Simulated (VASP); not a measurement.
Consider the following.

```
Ca
1.0
    0.00000     2.22360     2.22360
    2.22360     0.00000     2.22360
    2.22360     2.22360     0.00000
Ca
1
Direct
  0.00000   0.00000   0.00000
```

All values below come from PBE GGA, VASP's PBE PAW potentials (set 64) (plane waves; VASP 6.6.1). Run with 500 eV cut-off, 14×14×14 Γ-centred mesh, first-order Methfessel-Paxton smearing of 0.10 eV, potentials Ca_sv.

Energy and stress use the plane-wave basis of the starting cell.

Question: The ions, cell shape and volume at an external pressure of 45.0 GPa are relaxed. Which structure does the run end with?

Answer: 
```
Ca
1.0
    0.00000     2.10694     2.10694
    2.10694     0.00000     2.10694
    2.10694     2.10694     0.00000
Ca
1
Direct
  0.00000   0.00000   0.00000
```
Space group Fm-3m (225), at a tolerance of 0.03 Å.

Question: How do energy and volume change from the first to the last step?

Answer: The energy (σ→0) changes by +759.1 meV/atom and the volume by -14.9 %, in 4 ionic steps.

| step | E(σ→0) (eV) | max force (eV/Å) | pressure (GPa) | volume (Å³) |
|---|---|---|---|---|
| 1 | -0.6944 | 0.000 | 29.97 | 21.99 |
| 2 | 0.9530 | 0.000 | 62.67 | 16.06 |
| 3 | 0.0282 | 0.000 | 44.29 | 18.84 |
| 4 | 0.0647 | 0.000 | 45.07 | 18.71 |

The crystal is Ca held in the fcc structure, which is not its stable phase at this pressure: real calcium leaves fcc for other structures at lower pressure. This run relaxes it under an external pressure of 45 GPa. Symmetry was kept, so distortions that lower it aren't found.
